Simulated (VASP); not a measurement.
# TbO (Pm-3m) in VASP: notebook

Runs on TbO. Level: r2SCAN. Tasks: single point.

All numbers are computed with VASP 6.6.1; they aren't measurements. Logs are shortened: lines on timing, memory, paths and dates and some standing lists are left out, and cuts for length are marked.

## 1. The structure

It takes space group Pm-3m (No. 221, cubic). Conventional cell: a = 2.784 Å, b = 2.784 Å, c = 2.784 Å, α = 90.00°, β = 90.00°, γ = 90.00°. Around Tb (site symmetry m-3m) lie 8 O at 2.41 Å. O (site symmetry m-3m) has 8 Tb at 2.41 Å as nearest neighbours.

The cell comes from a database or a generator and needn't be the stable form of this composition.

## 2. Single point, r2SCAN, collinear spin, ferromagnetic start

Contents of INCAR:

```
PREC = Accurate ; ENCUT = 520
EDIFF = 1E-6 ; ISMEAR = 0
SIGMA = 0.05 ; LREAL = F
LASPH = T ; NELM = 150
ALGO = Normal ; ISIF = 2
LWAVE = F ; LCHARG = T
ISPIN = 2 ; MAGMOM = 6 0
LORBIT = 11 ; LMAXMIX = 6
METAGGA = R2SCAN ; LMIXTAU = T
LELF = T ; LVHAR = T
```

Contents of KPOINTS:

```
regular mesh
0
Gamma
  7 7 7
```

Contents of POSCAR:

```
TbO
1.0
    2.7838380500      0.0000000000      0.0000000000
    0.0000000000      2.7838380500      0.0000000000
    0.0000000000      0.0000000000      2.7838380500
Tb O
1 1
Direct
    0.0000000000      0.0000000000      0.0000000000
    0.5000000000      0.5000000000      0.5000000000
```

Potentials or basis: VASP PAW PBE potentials, release 64 (Tb, O).

Run with:

```bash
$ cat potpaw_PBE.64/Tb/POTCAR potpaw_PBE.64/O/POTCAR > POTCAR
$ mpirun -np 1 vasp_std > vasp.out
```

OUTCAR:

```text
PREC = Accurate
   ENCUT = 520
   EDIFF = 1E-6
   ISMEAR = 0
   LREAL = F
   LASPH = T
   NELM = 150
   ISIF = 2
   ISPIN = 2
   LORBIT = 11
   METAGGA = R2SCAN

 ion  position               nearest neighbor table
   1  0.000  0.000  0.000-   2 2.41   2 2.41   2 2.41   2 2.41   2 2.41   2 2.41   2 2.41   2 2.41

   2  0.500  0.500  0.500-   1 2.41   1 2.41   1 2.41   1 2.41   1 2.41   1 2.41   1 2.41   1 2.41

  LATTYP: Found a simple cubic cell.
 ALAT       =     2.7838380500

  Lattice vectors:

 A1 = (   2.7838380500,   0.0000000000,   0.0000000000)
 A2 = (   0.0000000000,   2.7838380500,   0.0000000000)
 A3 = (   0.0000000000,   0.0000000000,   2.7838380500)

Analysis of symmetry for initial positions (statically):
=====================================================================
 Subroutine PRICEL returns:
 Original cell was already a primitive cell.

 Routine SETGRP: Setting up the symmetry group for a
 simple cubic supercell.

 Subroutine GETGRP returns: Found 48 space group operations
 (whereof 48 operations were pure point group operations)
 out of a pool of 48 trial point group operations.

The static configuration has the point symmetry O_h .

Analysis of symmetry for dynamics (positions and initial velocities):
=====================================================================
 Subroutine PRICEL returns:
 Original cell was already a primitive cell.

 Routine SETGRP: Setting up the symmetry group for a
 simple cubic supercell.

 Subroutine GETGRP returns: Found 48 space group operations
 (whereof 48 operations were pure point group operations)
 out of a pool of 48 trial point group operations.

The dynamic configuration has the point symmetry O_h .

Analysis of structural, dynamic, and magnetic symmetry:
=====================================================================
 Subroutine PRICEL returns:
 Original cell was already a primitive cell.

 Routine SETGRP: Setting up the symmetry group for a
 simple cubic supercell.

 Subroutine GETGRP returns: Found 48 space group operations
 (whereof 48 operations were pure point group operations)
 out of a pool of 48 trial point group operations.

The overall configuration has the point symmetry O_h .

[... 114 lines left out ...]
  volume/ion in A,a.u.               =      10.79        72.79
  Fermi-wavevector in a.u.,A,eV,Ry     =   1.719534  3.249449 40.229686  2.956799
  Thomas-Fermi vector in A             =   2.796143
   LORBIT       =     11    0 simple, 1 ext, 2 COOP (PROOUT), +10 PAW based schemes
   METAGGA = R2SCAN    functional components
   LHFCALC =     F    Hartree Fock is set to
   AEXX    =    0.0000 exact exchange contribution
   IVDW    =     0    specifies the selected vdW correction
   LEPSILON=     F    determine dielectric tensor
   LRPA    =     F    only Hartree local field effects (RPA)
 spin polarized calculation
 Gauss-broadening in eV      SIGMA  =   0.05
  energy-cutoff  :      520.00
  volume of cell :       21.57
 maximum number of plane-waves:       589
 NGX is ok and might be reduce to    24

 number of electron      25.0000009 magnetization       6.1971172

 Free energy of the ion-electron system (eV)
  ---------------------------------------------------
  ext. energy  EPLUGINS =         0.00000000
  ---------------------------------------------------
  free energy    TOTEN  =       -49.02431809 eV

  energy without entropy =      -49.01598307  energy(sigma->0) =      -49.02015058

 E-fermi :   8.4127     XC(G=0): -14.6089

 val. band max:        8.4091452743   @ k =   0.4286   0.2857   0.1429
 cond. band min:       8.4227975595   @ k =   0.2857   0.2857   0.2857
 fundamental gap:      0.0136522853
 Fermi energy:         8.4127109927

 spin component 1

 k-point     1 :       0.0000    0.0000    0.0000
  band No.  band energies     occupation
      1     -40.7300      1.00000
      2     -15.2577      1.00000
      3     -15.2576      1.00000
      4     -15.2576      1.00000
      5     -14.1009      1.00000
      6       2.4038      1.00000
[... 416 lines left out ...]
      5     -12.9520      1.00000
      6      -0.9119      1.00000
[... 11 lines left out ...]
     18      14.3944      0.00000
     19      18.4703      0.00000
 Fermi energy:         8.4127109927

 spin component 2

 k-point     1 :       0.0000    0.0000    0.0000
  band No.  band energies     occupation
      1     -37.6091      1.00000
      2     -13.9278      1.00000
      3     -12.9599      1.00000
      4     -12.9599      1.00000
      5     -12.9599      1.00000
      6       3.5817      1.00000
[... 417 lines left out ...]
      6      -0.6722      1.00000
[... 11 lines left out ...]
     18      15.2689      0.00000
     19      20.2167      0.00000

------------------------ aborting loop because EDIFF is reached ----------------------------------------

  FORCE on cell =-STRESS in cart. coord.  units (eV):
  Direction    XX          YY          ZZ          XY          YZ          ZX
  --------------------------------------------------------------------------------------
  -------------------------------------------------------------------------------------
  Total        5.7108674      5.7108674      5.7108674      0.0000000      0.0000000     -0.0000000
  in kB      424.1121959    424.1121959    424.1121959      0.0000000      0.0000000     -0.0000000
  external PRESSURE =     424.1121959 kB  Pullay stress =       0.0000000 kB

 VOLUME and BASIS-vectors are now :
 -----------------------------------------------------------------------------
  energy-cutoff  :      520.00
  volume of cell :       21.57
      direct lattice vectors                 reciprocal lattice vectors
     2.783838050  0.000000000  0.000000000     0.359216299  0.000000000  0.000000000
     0.000000000  2.783838050  0.000000000     0.000000000  0.359216299  0.000000000
     0.000000000  0.000000000  2.783838050     0.000000000  0.000000000  0.359216299

 POSITION                                       TOTAL-FORCE (eV/Angst)
 -----------------------------------------------------------------------------------
      0.00000      0.00000      0.00000         0.000000      0.000000      0.000000
      1.39192      1.39192      1.39192         0.000000      0.000000      0.000000
 -----------------------------------------------------------------------------------
    total drift:                                0.000000      0.000000     -0.000000

  FREE ENERGIE OF THE ION-ELECTRON SYSTEM (eV)
  ---------------------------------------------------
  free  energy   TOTEN  =       -49.0243180867 eV

  energy  without entropy=      -49.0159830677  energy(sigma->0) =      -49.02015058

 total charge

# of ion       s       p       d       f       tot
--------------------------------------------------
    1        2.039   5.662   0.934   8.057  16.692
    2        1.564   3.551   0.000   0.000   5.114
--------------------------------------------------
tot          3.602   9.213   0.934   8.057  21.807

 magnetization (x)

# of ion       s       p       d       f       tot
--------------------------------------------------
    1       -0.004  -0.078   0.197   5.819   5.933
    2       -0.001   0.011   0.000   0.000   0.010
--------------------------------------------------
tot         -0.006  -0.067   0.197   5.819   5.943
```

Wall time 59 s (1 thread of Intel Xeon 6975P-C (Granite Rapids), shared host); peak memory 0.17 GiB.

Results:

```yaml
Free_energy: -49.0243 eV
Pressure: 42.4 GPa
Band_gap_on_the_k_mesh: none (metal or under the smearing width)
Net_moment: 6.20 μB per cell
Site_moments: Tb +5.93; O +0.01 μB
Valence_electrons_inside_the_program's_atomic_spheres: Tb 16.69; O 5.11
```

Levels at points of the mesh, in eV from the Fermi level:
Spin up:
```
           k point  band 14  band 15  band 16  band 17  band 18  band 19
(0.00, 0.00, 0.00)    -4.01    -4.01    -3.17    -3.17     3.41     8.04
```
Spin down:
```csv
k point,band 8,band 9,band 10,band 11,band 12,band 13
"(0.00, 0.00, 0.00)",-4.83,-2.13,-2.13,0.45,0.69,0.69
```

Caveat: the magnetic or orbital state may not be the lowest; the pressure on the cell as given is tens of GPa; the PAW data sets were made with another functional, which shifts forces and pressure a little; spin-orbit coupling is left out, which moves the levels of the heavy elements; without U or exact exchange the f levels are misplaced, which can close gaps and shift moments and volumes. With open d or f shells a metallic result of r2SCAN can be an artefact of self-interaction; +U or a hybrid may open a gap.

## 3. Single point, r2SCAN, collinear spin, antiferromagnetic start

This run uses another cell than the first one: it holds 4 atoms, not 2.

Contents of INCAR:

```
PREC = Accurate
ENCUT = 520
EDIFF = 1E-6
ISMEAR = 0
SIGMA = 0.05
LREAL = False
LASPH = True
NELM = 100
ALGO = Normal
ISIF = 2
LWAVE = False
LCHARG = False
ISPIN = 2
MAGMOM = 6 -6 0 0
LORBIT = 11
LMAXMIX = 6
METAGGA = R2SCAN
LMIXTAU = True
```

Contents of KPOINTS:

```
Automatic mesh
0
Gamma
  7 7 4
```

Contents of POSCAR:

```
TbO
1.0
    2.7838380500      0.0000000000      0.0000000000
    0.0000000000      2.7838380500      0.0000000000
    0.0000000000      0.0000000000      5.5676761000
Tb O
2 2
Direct
    0.0000000000      0.0000000000      0.0000000000
    0.0000000000      0.0000000000      0.5000000000
    0.5000000000      0.5000000000      0.2500000000
    0.5000000000      0.5000000000      0.7500000000
```

Potentials or basis: VASP PAW PBE potentials, release 64 (Tb, O).

Run with:

```bash
$ cat potpaw_PBE.64/Tb/POTCAR potpaw_PBE.64/O/POTCAR > POTCAR
$ mpirun -np 1 vasp_std > vasp.out
```

It took 6.5 min on 1 thread of Intel Xeon 6975P-C (Granite Rapids), shared host; peak memory 0.25 GiB.

Results (log left out):

| Quantity | Value |
| --- | --- |
| Free energy | -98.5615 eV |
| Pressure | 44.6 GPa |
| Band gap on the k mesh | none (metal or under the smearing width) |
| Net moment | 0.00 μB per cell |
| Site moments | Tb +5.55, -5.55; O +0.00 μB |
| Valence electrons inside the program's atomic spheres | Tb 16.74; O 5.12 |

Stress tensor (GPa, compression positive):
```
45.32  0.00  0.00
 0.00 45.32  0.00
 0.00  0.00 43.23
```

Levels at points of the mesh, in eV from the Fermi level:
Spin up:
```csv
k point,band 21,band 22,band 23,band 24,band 25,band 26,band 27,band 28,band 29,band 30
"(0.00, 0.00, 0.00)",-4.20,-3.55,-3.55,-2.71,-2.63,-1.13,0.51,0.51,1.17,1.36
"(0.00, 0.00, 0.50)",-4.79,-3.61,-3.61,-2.23,-1.78,0.34,0.51,0.51,1.17,1.31
```
Spin down:
| k point | band 23 | band 24 | band 25 | band 26 | band 27 | band 28 |
| --- | --- | --- | --- | --- | --- | --- |
| (0.00, 0.00, 0.00) | -3.55 | -2.71 | -2.63 | -1.13 | 0.51 | 0.51 |
| (0.00, 0.00, 0.50) | -3.61 | -2.23 | -1.78 | 0.34 | 0.51 | 0.51 |

Caveat: the magnetic or orbital state may not be the lowest; the pressure on the cell as given is tens of GPa; the PAW data sets were made with another functional, which shifts forces and pressure a little; spin-orbit coupling is left out, which moves the levels of the heavy elements; without U or exact exchange the f levels are misplaced, which can close gaps and shift moments and volumes. With open d or f shells a metallic result of r2SCAN can be an artefact of self-interaction; +U or a hybrid may open a gap.

## 4. Single point, r2SCAN, collinear spin, zero start

Contents of INCAR:

```
PREC     = Accurate       # precision mode
ENCUT    = 520            # plane-wave cutoff, eV
EDIFF    = 1E-7           # SCF threshold, eV
ISMEAR   = 0              # smearing method
SIGMA    = 0.05           # smearing width, eV
LREAL    = F              # projectors in reciprocal space
LASPH    = T              # aspherical terms in the spheres
NELM     = 100            # most SCF steps
ALGO     = Normal         # electronic algorithm
ISIF     = 2              # what is computed and relaxed
LWAVE    = F              # write WAVECAR
LCHARG   = F              # write CHGCAR
ISPIN    = 2              # spin polarisation
MAGMOM   = 0 0            # initial moments
LORBIT   = 11             # projections on sites
LMAXMIX  = 6              # l up to which the mixer works
METAGGA  = R2SCAN         # meta-GGA
LMIXTAU  = T            
NBANDS   = 24             # bands
```

Contents of KPOINTS:

```
Automatic mesh
0
Gamma
  7 7 7
```

Contents of POSCAR:

```
TbO
1.0
    2.7838380500      0.0000000000      0.0000000000
    0.0000000000      2.7838380500      0.0000000000
    0.0000000000      0.0000000000      2.7838380500
Tb O
1 1
Direct
    0.0000000000      0.0000000000      0.0000000000
    0.5000000000      0.5000000000      0.5000000000
```

Run with:

```bash
$ cat potpaw_PBE.64/Tb/POTCAR potpaw_PBE.64/O/POTCAR > POTCAR
$ mpirun -np 1 vasp_std > vasp.out
```

Wall time 1.8 min (1 thread of Intel Xeon 6975P-C (Granite Rapids), shared host); peak memory 0.18 GiB.

Results (log left out):

| Property | Result |
| --- | --- |
| Free energy | -45.9932 eV |
| Pressure | 42.2 GPa |
| Band gap on the k mesh | none (metal or under the smearing width) |
| Net moment | -1.64 μB per cell |
| Site moments | Tb -1.57; O +0.02 μB |
| Valence electrons inside the program's atomic spheres | Tb 16.79; O 5.12 |

Levels at points of the mesh, in eV from the Fermi level:
Spin up:
| k point | band 10 | band 11 | band 12 | band 13 | band 14 | band 15 |
| --- | --- | --- | --- | --- | --- | --- |
| (0.00, 0.00, 0.00) | -1.44 | -1.44 | 0.24 | 0.24 | 0.24 | 2.42 |
Spin down:
| k point | band 11 | band 12 | band 13 | band 14 | band 15 | band 16 |
| --- | --- | --- | --- | --- | --- | --- |
| (0.00, 0.00, 0.00) | -2.59 | -1.90 | -1.90 | 0.48 | 0.48 | 0.48 |

Caveat: the magnetic or orbital state may not be the lowest; the pressure on the cell as given is tens of GPa; the PAW data sets were made with another functional, which shifts forces and pressure a little; spin-orbit coupling is left out, which moves the levels of the heavy elements; without U or exact exchange the f levels are misplaced, which can close gaps and shift moments and volumes.

(Continued in part 2 of 2.)
